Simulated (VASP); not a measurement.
Consider the following.

```yaml
crystal:
  lattice:
    - [2.04168, -3.53629, 0.00000]
    - [2.04168, 3.53629, 0.00000]
    - [0.00000, 0.00000, 5.57783]
  atoms:
    - { symbol: Mn, position: [0.00000, 0.00000, 0.50000], spin: 3.5 }
    - { symbol: Mn, position: [0.00000, 0.00000, 0.00000], spin: 3.5 }
    - { symbol: Sb, position: [0.33333, 0.66667, 0.25000], spin: -0.1 }
    - { symbol: Sb, position: [0.66667, 0.33333, 0.75000], spin: -0.1 }
```

Level of theory: RPBE GGA, VASP's PBE PAW potentials (set 64) (plane waves; VASP). Settings: 520 eV cut-off, 9×9×6 Γ-centred mesh, first-order Methfessel-Paxton smearing of 0.10 eV, potentials Mn_pv Sb.

Problem. Give the stress tensor in GPa (positive for a compressed cell).

Solution. 
```
3.44  0.00  0.00
0.00  3.44  0.00
0.00  0.00  3.51
```
The pressure is its mean diagonal, 3.47 GPa.

The compound is MnSb in the NiAs type structure. This cell is one point of a volume scan, at 0.94 of the reference volume.
